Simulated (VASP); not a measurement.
Calculation: revTPSS meta-GGA, VASP's PBE PAW potentials (set 64) (plane waves; VASP).

A VASP calculation is set up with these files.

**INCAR**
```
SYSTEM = InAs
PREC = Accurate; ENCUT = 520; LREAL = .FALSE.
LASPH = .TRUE.
EDIFF = 1E-7; NELM = 100; ALGO = Normal
LMAXMIX = 4; LMIXTAU = .TRUE.
ISMEAR = 1; SIGMA = 0.1
METAGGA = RTPSS
ISIF = 2
LWAVE = .FALSE.; LCHARG = .FALSE.
```

**POSCAR**
```
InAs
1
    0.0000000000     3.0577566337     3.0577566337
    3.0577566337     0.0000000000     3.0577566337
    3.0577566337     3.0577566337     0.0000000000
In As
1 1
Direct
  0.0000000000   0.0000000000   0.0000000000
  0.2500000000   0.2500000000   0.2500000000
```

KPOINTS:
```
K-points
0
G
 10 10 10
0 0 0
```

POTCAR, in this order: In_d As (PBE.64 set). Program: vasp_std.

Output of the run:

File OSZICAR:
```
       N       E                     dE             d eps       ncg     rms          rms(c)
DAV:   1     0.133609659305E+03    0.13361E+03   -0.85552E+03  1222   0.149E+03
DAV:   2     0.192861684864E+02   -0.11432E+03   -0.11114E+03  1262   0.328E+02
DAV:   3     0.110352179293E+02   -0.82510E+01   -0.81821E+01  1600   0.976E+01
DAV:   4     0.108353447046E+02   -0.19987E+00   -0.19972E+00  1368   0.164E+01
DAV:   5     0.108283335657E+02   -0.70111E-02   -0.70109E-02  1682   0.282E+00    0.650E+00
DAV:   6     0.168407861140E+02    0.60125E+01   -0.99747E+00  1267   0.644E+01    0.237E+00
DAV:   7     0.165459975621E+02   -0.29479E+00   -0.34465E-01  1713   0.874E+00    0.172E+00
DAV:   8     0.175109820760E+02    0.96498E+00   -0.16998E+00  1232   0.178E+01    0.884E-01
DAV:   9     0.166836542501E+02   -0.82733E+00   -0.24758E+00  1238   0.516E+01    0.440E-01
DAV:  10     0.166669039773E+02   -0.16750E-01   -0.27675E-01  1222   0.766E+00    0.418E-01
DAV:  11     0.166074264272E+02   -0.59478E-01   -0.17691E-02  1387   0.238E+00    0.191E-01
DAV:  12     0.165859206378E+02   -0.21506E-01   -0.14346E-02  1277   0.170E+00    0.109E-01
DAV:  13     0.165856170291E+02   -0.30361E-03   -0.18396E-03  1407   0.479E-01    0.831E-02
DAV:  14     0.165855674602E+02   -0.49569E-04   -0.64816E-04  1362   0.460E-01    0.437E-02
DAV:  15     0.165854726480E+02   -0.94812E-04   -0.11328E-05  1558   0.314E-02    0.399E-02
DAV:  16     0.165853078241E+02   -0.16482E-03   -0.21047E-04  1492   0.336E-01    0.353E-02
DAV:  17     0.165851358534E+02   -0.17197E-03   -0.16125E-04  1232   0.156E-01    0.214E-02
DAV:  18     0.165851393869E+02    0.35335E-05   -0.15477E-05  1537   0.571E-02    0.853E-03
DAV:  19     0.165851444455E+02    0.50586E-05   -0.75322E-06  1327   0.452E-02    0.221E-03
DAV:  20     0.165851380240E+02   -0.64215E-05   -0.34374E-06  1247   0.208E-02    0.400E-03
DAV:  21     0.165851380883E+02    0.64251E-07   -0.24129E-07  1453   0.876E-03
   1 F= 0.16585138E+02 E0= 0.16585052E+02  d E =0.257936E-03
```

### OUTCAR
```
------------------------ aborting loop because EDIFF is reached ----------------------------------------
  FORCE on cell =-STRESS in cart. coord.  units (eV):
  Direction    XX          YY          ZZ          XY          YZ          ZX
  --------------------------------------------------------------------------------------
  Total        0.0014620      0.0014620      0.0014620      0.0000000     -0.0000000     -0.0000000
  in kB        0.0409659      0.0409659      0.0409659      0.0000000     -0.0000000     -0.0000000
  external PRESSURE =       0.0409659 kB  Pullay stress =       0.0000000 kB
  volume of cell :       57.18
      direct lattice vectors                 reciprocal lattice vectors
     0.000000000  3.057756634  3.057756634    -0.163518573  0.163518573  0.163518573
     3.057756634  0.000000000  3.057756634     0.163518573 -0.163518573  0.163518573
     3.057756634  3.057756634  0.000000000     0.163518573  0.163518573 -0.163518573
  FREE ENERGIE OF THE ION-ELECTRON SYSTEM (eV)
  ---------------------------------------------------
  free  energy   TOTEN  =        16.5851380883 eV

  energy  without entropy=       16.5848801520  energy(sigma->0) =       16.58505211
```
(Selected blocks of OUTCAR.)

File OUTCAR:
```
 val. band max:        3.9624311187   @ k =   0.1000   0.0000   0.0000

 cond. band min:       4.0839991346   @ k =   0.0000   0.0000   0.0000


 Fermi energy:         4.0676635065

 k-point     1 :       0.0000    0.0000    0.0000
  band No.  band energies     occupation
      1     -10.2579      2.00000
      2     -10.2578      2.00000
      3     -10.2578      2.00000
      4     -10.1368      2.00000
      5     -10.1368      2.00000
      6      -7.6974      2.00000
      7       3.8713      2.01793
      8       4.0840      0.72756
      9       4.0840      0.72754
     10       4.0840      0.72754
     11       8.0989      0.00000
     12       8.0989      0.00000
     13       8.0989      0.00000

 k-point     2 :       0.1000    0.0000    0.0000
  band No.  band energies     occupation
      1     -10.2703      2.00000
      2     -10.2545      2.00000
      3     -10.2545      2.00000
      4     -10.1372      2.00000
      5     -10.1372      2.00000
      6      -7.5972      2.00000
      7       2.5870      2.00000
      8       3.9624      2.05948
      9       3.9624      2.05948
     10       5.0249     -0.00000
     11       8.1275      0.00000
     12       8.2813      0.00000
     13       8.2813      0.00000

 k-point     3 :       0.2000    0.0000    0.0000
  band No.  band energies     occupation
      1     -10.3007      2.00000
      2     -10.2457      2.00000
      3     -10.2457      2.00000
      4     -10.1369      2.00000
      5     -10.1369      2.00000
      6      -7.3130      2.00000
      7       1.1396      2.00000
      8       3.6871      2.00000
      9       3.6871      2.00000
     10       5.3797     -0.00000
     11       8.6473      0.00000
     12       8.6473      0.00000
     13       8.6969      0.00000

 k-point     4 :       0.3000    0.0000    0.0000
  band No.  band energies     occupation
      1     -10.3360      2.00000
      2     -10.2363      2.00000
      3     -10.2363      2.00000
...
```

Unless said otherwise, spin-orbit coupling is left out, though it shifts the bands of the heavy elements here.

The compound is InAs in the zinc blende structure. It was relaxed first. This run finds no gap, though real InAs is a semiconductor: at Γ the single level (band 7) lies below the threefold level (bands 8 to 10), which is partly filled. The band edges printed in OUTCAR come from the k-mesh and don't enclose a true gap.
